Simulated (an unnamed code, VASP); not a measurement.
# MoS2 (2H-MoS2 4 layers, 2H (AA')): VASP beside the unnamed code, part 2 of 2

One calculation is typed for both programs; each brings its own data sets. How far apart do they land? The cell is taken from a series of runs on this material, whose earlier steps may have relaxed, scaled, displaced or heated it; both programs get it as it stands.

VASP 6.6.1 and the unnamed code.

So far: The starting structure; VASP: single point, PBE with D3(BJ).

## (3) the unnamed code: single point, PBE with D3(BJ)

Level of this step: the unnamed code beside VASP: Kohn-Sham DFT, plane waves, PBE with D3(BJ) (unnamed code).

The unnamed code runs on its default PAW (the set named soft_2) files.

The same cell, functional, mesh and smearing now go to the unnamed code, which takes its cutoff from its data sets.

input.yaml

```yaml
crystal:
  lattice:
    - [3.1505288164, 0.0, 0.0]
    - [-1.5752644082, 2.7284379904, 0.0]
    - [0.0, 0.0, 39.2878490285]
  atoms:
    - { symbol: S, position: [0.3333333333, 0.6666666667, 0.2290784612] }
    - { symbol: Mo, position: [0.0, 0.0, 0.2689869336] }
    - { symbol: S, position: [0.3333333333, 0.6666666667, 0.3088545533] }
    - { symbol: S, position: [0.0, 0.0, 0.3831913225] }
    - { symbol: Mo, position: [0.3333333333, 0.6666666667, 0.4230396705] }
    - { symbol: S, position: [0.0, 0.0, 0.4628871022] }
    - { symbol: S, position: [0.3333333333, 0.6666666667, 0.5371128978] }
    - { symbol: Mo, position: [0.0, 0.0, 0.5769603295] }
    - { symbol: S, position: [0.3333333333, 0.6666666667, 0.6168086775] }
    - { symbol: S, position: [0.0, 0.0, 0.6911454467] }
    - { symbol: Mo, position: [0.3333333333, 0.6666666667, 0.7310130664] }
    - { symbol: S, position: [0.0, 0.0, 0.7709215388] }
kpoints:
  mp_grid: { grid: [18, 18, 1] }
  band_path:
    path: [[0, 0, 0], [0.5, 0, 0], [0.33333333, 0.33333333, 0], [0, 0, 0]]
    npoints: 16
hamiltonian:
  xc: pbe
  dispersion: d3bj
scf:
  occupations: { method: fermi_dirac, width: 0.02585 }
  convergence: { dr2_threshold: 1.0e-10 }
efield:
  axis: 3
  dipole_correction: true
  ramp_position: 0.97
  ramp_width: 0.06
  amplitude: 0
output:
  dos: { projected: true, e_range: [-6, 5] }
  write_potential: true
  write_density: true
  volumetric_format: npy
  elf: true
```

Run with:

```sh
$ dft run input.yaml --threads 4 --pin off --max-ram 8192MiB --backend cpu --events-out ev --progress --plain --runs-dir out
```

Numbers of over 12 decimals in the logs are rounded to 6 here.

The log of the run:

```text
Engine: dft, x86_64-unknown-linux-gnu
Pseudopotentials: kind: paw
Pseudopotential: S, paw, valence charge 6, recommended cutoff 420 eV (normal), S.paw
Pseudopotential: Mo, paw, valence charge 14, recommended cutoff 420 eV (normal), Mo.paw
Functional definition: PBE
  parameter kappa = 0.804
  parameter beta = 0.066725
  exchange = pbe_x(kappa = kappa, mu = beta*pi^2/3)
  correlation = pbe_c(beta = beta)
Crystal: 12 atoms, lattice volume = 337.719 Å³
Basis set: ecut = 420 eV, 6539 PW (Γ)
Bands: 64, of which v1, the nominal top of the filled ones, is band 52 counted from 1 (51 counted from 0)
Symmetry: 6 space group operations
k-points: 37 of 324 (time reversal used)
Non-local potential: S, projectors of the file, l = 0: 2, l = 1: 2, l = 2: 2
Non-local potential: Mo, projectors of the file, l = 0: 3, l = 1: 2, l = 2: 2, l = 3: 1
PAW form: soft (Blöchl's): semilocal exchange-correlation on the pseudo side does not see the compensation charge
PAW one-centre angular grid: S, 110 points (default); XC on 64 Gauss nodes
PAW one-centre angular grid: Mo, 590 points (default); XC on 64 Gauss nodes
Initial density: superposition of atomic densities (neutral atoms: chi_scale 0, normalization atom), corrected by the library's trained network
Initial wavefunctions: pseudopotential atomic-orbital guess
Functional: x = pbe(κ = 0.804, μ = 0.219515), c = pbe(β = 0.066725)
SCF iter   1: F=—  HF=-27055.877767 eV  |F-HF|=—  |Δ(HF+E_count)|=         —  Δρ=4.62e-3  dr2=1.21e-1  ethr=1.77e-3  p=0.000 e·Å  D=1.43e-13 V/Å  ΔV_dip=-0.00 eV  dr2_dipole=2.92e-9  V_vac-E_F(+/−)=4.69/4.69 eV  ⟨swp⟩=8.2  Hψ=11235  notcnv=0  defer=1
efield: sawtooth ramp at fractional position 0.9700 (set: `efield.ramp_position`, or a place that a band, a saddle search or an elastic batch's reference lends), width 0.0600; the density the first Hamiltonian is built on has a dipole p = 0.000 e·Å; the dipole correction subtracts the counter field D = 1.43e-13 V/Å, which shifts the + side's vacuum level by -0.00 eV against the − side's; the planar-averaged density in the ramp window peaks in size at 2.5e-5 e/Å³
preconditioner: auto → Resta (q_TF=auto, 2.242 Å⁻¹)  ε∞=5.8  [insulator: Δε(μ)=0.877 eV  Ē_g=7.810 eV  σ=0.026 eV  W_gap=1.00  n_scr=28 (ndim 8)  ℏωp=17.1 eV  f_vac=0.379  D(μ)=0.00/eV (n_scr^D=0)  ε∞_Penn≈5.8  vacuum switching on, ρ_ref=4.4e-3 e/Å³]
SCF iter   2: F=—  HF=-27055.887800 eV  |F-HF|=—  |Δ(HF+E_count)|=   1.00e-2  Δρ=2.63e-3  dr2=1.51e-2  ethr=1.16e-4  p=-0.000 e·Å  D=-4.01e-6 V/Å  ΔV_dip=0.00 eV  dr2_dipole=3.52e-9  V_vac-E_F(+/−)=4.91/4.91 eV  ⟨swp⟩=2.9  Hψ=3754  notcnv=0  defer=155
SCF iter   3: F=—  HF=-27055.893120 eV  |F-HF|=—  |Δ(HF+E_count)|=   5.32e-3  Δρ=1.49e-3  dr2=3.02e-3  ethr=1.45e-5  p=0.000 e·Å  D=2.02e-7 V/Å  ΔV_dip=-0.00 eV  dr2_dipole=7.34e-13  V_vac-E_F(+/−)=4.83/4.83 eV  ⟨swp⟩=2.1  Hψ=3521  notcnv=0  defer=155
SCF iter   4: F=—  HF=-27055.896108 eV  |F-HF|=—  |Δ(HF+E_count)|=   2.99e-3  Δρ=6.75e-4  dr2=9.34e-4  ethr=2.90e-6  p=-0.000 e·Å  D=-4.64e-8 V/Å  ΔV_dip=0.00 eV  dr2_dipole=1.74e-10  V_vac-E_F(+/−)=4.83/4.83 eV  ⟨swp⟩=2.4  Hψ=3490  notcnv=0  defer=155
SCF iter   5: F=—  HF=-27055.896694 eV  |F-HF|=—  |Δ(HF+E_count)|=   5.86e-4  Δρ=1.52e-4  dr2=4.96e-5  ethr=8.98e-7  p=0.000 e·Å  D=1.01e-6 V/Å  ΔV_dip=-0.00 eV  dr2_dipole=4.14e-11  V_vac-E_F(+/−)=4.83/4.83 eV  ⟨swp⟩=2.1  Hψ=3274  notcnv=0  defer=155
SCF iter   6: F=—  HF=-27055.896721 eV  |F-HF|=—  |Δ(HF+E_count)|=   2.75e-5  Δρ=2.92e-5  dr2=5.44e-6  ethr=4.77e-8  p=0.000 e·Å  D=1.53e-7 V/Å  ΔV_dip=-0.00 eV  dr2_dipole=2.90e-11  V_vac-E_F(+/−)=4.83/4.83 eV  ⟨swp⟩=2.6  Hψ=4577  notcnv=0  defer=155
SCF iter   7: F=—  HF=-27055.896520 eV  |F-HF|=—  |Δ(HF+E_count)|=   2.02e-4  Δρ=9.74e-6  dr2=1.24e-6  ethr=5.23e-9  p=0.000 e·Å  D=1.33e-6 V/Å  ΔV_dip=-0.00 eV  dr2_dipole=2.79e-10  V_vac-E_F(+/−)=4.82/4.82 eV  ⟨swp⟩=2.0  Hψ=3423  notcnv=0  defer=155
SCF iter   8: F=—  HF=-27055.896519 eV  |F-HF|=—  |Δ(HF+E_count)|=   8.99e-8  Δρ=5.41e-6  dr2=4.27e-7  ethr=1.20e-9  p=-0.000 e·Å  D=-3.99e-7 V/Å  ΔV_dip=0.00 eV  dr2_dipole=1.18e-10  V_vac-E_F(+/−)=4.82/4.82 eV  ⟨swp⟩=2.0  Hψ=3197  notcnv=0  defer=155
SCF iter   9: F=—  HF=-27055.896519 eV  |F-HF|=—  |Δ(HF+E_count)|=   1.58e-8  Δρ=1.62e-6  dr2=2.27e-8  ethr=4.11e-10  p=0.000 e·Å  D=2.79e-7 V/Å  ΔV_dip=-0.00 eV  dr2_dipole=6.37e-15  V_vac-E_F(+/−)=4.82/4.82 eV  ⟨swp⟩=2.0  Hψ=2989  notcnv=0  defer=155
SCF iter  10: F=—  HF=-27055.896519 eV  |F-HF|=—  |Δ(HF+E_count)|=   1.28e-9  Δρ=1.44e-6  dr2=2.07e-8  ethr=2.18e-11  p=0.000 e·Å  D=2.05e-7 V/Å  ΔV_dip=-0.00 eV  dr2_dipole=1.43e-13  V_vac-E_F(+/−)=4.82/4.82 eV  ⟨swp⟩=3.1  Hψ=4911  notcnv=0  defer=155
SCF iter  11: F=—  HF=-27055.896519 eV  |F-HF|=—  |Δ(HF+E_count)|=   2.96e-9  Δρ=3.85e-7  dr2=1.16e-9  ethr=1.99e-11  p=0.000 e·Å  D=1.30e-7 V/Å  ΔV_dip=-0.00 eV  dr2_dipole=2.36e-13  V_vac-E_F(+/−)=4.82/4.82 eV  ⟨swp⟩=2.0  Hψ=3073  notcnv=0  defer=155
SCF iter  12: F=—  HF=-27055.896519 eV  |F-HF|=—  |Δ(HF+E_count)|=  7.28e-11  Δρ=1.71e-7  dr2=5.47e-10  ethr=1.12e-12  p=0.000 e·Å  D=2.76e-8 V/Å  ΔV_dip=-0.00 eV  dr2_dipole=1.31e-14  V_vac-E_F(+/−)=4.82/4.82 eV  ⟨swp⟩=2.0  Hψ=3255  notcnv=0  defer=155
SCF iter  13: F=-27055.896519 eV  HF=-27055.896519 eV  |F-HF|=1.82e-11  |Δ(HF+E_count)|=  8.73e-11  Δρ=7.84e-8  dr2=4.64e-11  ethr=1.00e-12  p=-0.000 e·Å  D=-2.74e-9 V/Å  ΔV_dip=0.00 eV  dr2_dipole=4.64e-15  V_vac-E_F(+/−)=4.82/4.82 eV  ⟨swp⟩=8.2  Hψ=7797  notcnv=0
SCF 1 converged in 13 iterations: F = -27055.896519 eV  dr2 = 4.64e-11
  greatest PAW one-centre occupation: 0.998 electrons in one spin orbital (limit 2), on the Mo atom at site 7 (counted from 0), in its partial waves of l = 0
NSCF: frozen V_eff on 49 k-points
efield: sawtooth ramp at fractional position 0.9700 (kept from the solve that this one continues, or follows in the run), width 0.0600; the density the first Hamiltonian is built on has a dipole p = -0.000 e·Å; the dipole correction subtracts the counter field D = -2.74e-9 V/Å, which shifts the + side's vacuum level by +0.00 eV against the − side's; the planar-averaged density in the ramp window peaks in size at 3.5e-7 e/Å³
WARN: The output density's exchange-correlation potential varies sharply where the density is thin. Do not read a vacuum level from v_tot or v_xc, or from such a field of the output density. On a cell that repeats whose density bears no net charge and no dipole along the vacuum's axis use v_es (v_loc + v_h of the components); under efield.dipole_correction with no amplitude use v_es + v_field, which holds any externa [...]
SCF converged after 13 iterations
Free energy (F): -27055.896519 eV
Harris-Foulkes:  -27055.896519 eV  (|F-HF|=1.82e-11)
Internal energy: -27055.896519 eV  (E = F + TS)
E sigma→0 (E₀):  -27055.896519 eV
Fermi energy:    5.424570 eV
Dipole field:    D = 0.000000 V/Å  (p = 0.000000 e·Å, saw-weighted, corrected)
Work function:   Φ+ = 4.8228 eV   Φ− = 4.8228 eV
Levels:          The Fermi level and band energies are counted from a zero that moves with the ramp; work functions are not
--- Per-component energies (eV) ---
  E_band       = -1240.107218
  E_kinetic    = 2627.874408
  E_local      = -123706.187503  (includes V_loc(G=0)·N_el)
  E_nonlocal   = 796.959654
  E_hartree    = 60638.533364
  E_xc         = -1515.603580
  E_vxc        = -1622.190312  (∫ρ·V_xc dr)
  E_paw        = -17606.332171  (= ΣΔE_a)
  E_vpaw       = -613.630340  (= ΣTr[D̂ρ^β])
  E_aug_tail   = 0.000161  (compensation charges beyond the density's cutoff)
  E_efield     = 0.000000  (sawtooth field / dipole correction)
  E_vefield    = 0.000000  (∫n·V_field dr)
  E_ewald      = 51713.734699
  E_disp       = -4.875551  (pairwise vdW)
  E_smearing   = -0.000000  (= −TS)
  E_closure    = 0.000000  (closes the sum)
  Σ components = -27055.896519   (vs F -27055.896519, Δ=0.00e0)
--- Band table (eV; the first three rows and the last of 37) ---
  k-point 0: bands = [... 48 lower, 3.9346, 4.4753, 4.8052, 4.9912, 7.1294, 7.1294, 7.1380, 7.1380, ... 8 higher]
  k-point 1: bands = [... 48 lower, 3.9392, 4.4539, 4.7429, 4.9002, 7.0787, 7.0855, 7.0965, 7.0995, ... 8 higher]
  k-point 2: bands = [... 48 lower, 3.9286, 4.3426, 4.5341, 4.6263, 6.9269, 6.9443, 6.9542, 6.9678, ... 8 higher]
  k-point 36: bands = [... 48 lower, 4.2250, 4.2768, 4.3400, 4.3882, 6.1029, 6.1029, 6.1140, 6.1140, ... 8 higher]
```

Run time: 79 s. Hardware: 4 threads of Intel Xeon at 2.50GHz (Skylake/Cascade Lake), shared host; peak memory 1.4 GiB.

Reading the cycles: dr2 is the Hartree energy of the density residual (eV), the measure of convergence; HF is the Harris–Foulkes estimate of the energy, which meets the free energy F at convergence.

## (4) Side by side

Known differences besides the potentials themselves: the cutoff is 420 eV in the unnamed code and 400 eV in VASP. Total energies have different zeros and are not compared.

The two programs side by side:

```
              quantity  unnamed  VASP  difference
gap on the k mesh (eV)   0.920  0.935      -0.015
```

A gap on the mesh is an upper bound, since the band edges may lie between its points. Where the cell holds vacuum, a pressure given here is an average over it and none of the material.

## (5) What came out

```json
{"difference in gap on the k mesh (single point, PBE with D3(BJ))": "-0.015 eV"}
```

In words: The difference in gap on the k mesh is -0.015 eV (single point, PBE with D3(BJ)), within the 0.08 eV picked in this series as the mark of a large difference. Such differences can come from data sets, numerical settings and the points named under the comparisons, not from the functional's error against experiment.

[Lines on the potential files, build, host, timing and source positions are cut from VASP's logs without a mark.]

[Logs are printed without paths, hosts, clocks, repeated set-up lines and the standing remarks that a program may print on its own settings, such as how far it seeks lower states.]

[Hosts, paths, dates, database ids (printed as entryN), source tags and the programs' standing remarks are cut or masked in the printed files.]

[VASP runs that did not converge can be left out without a line of their own.]
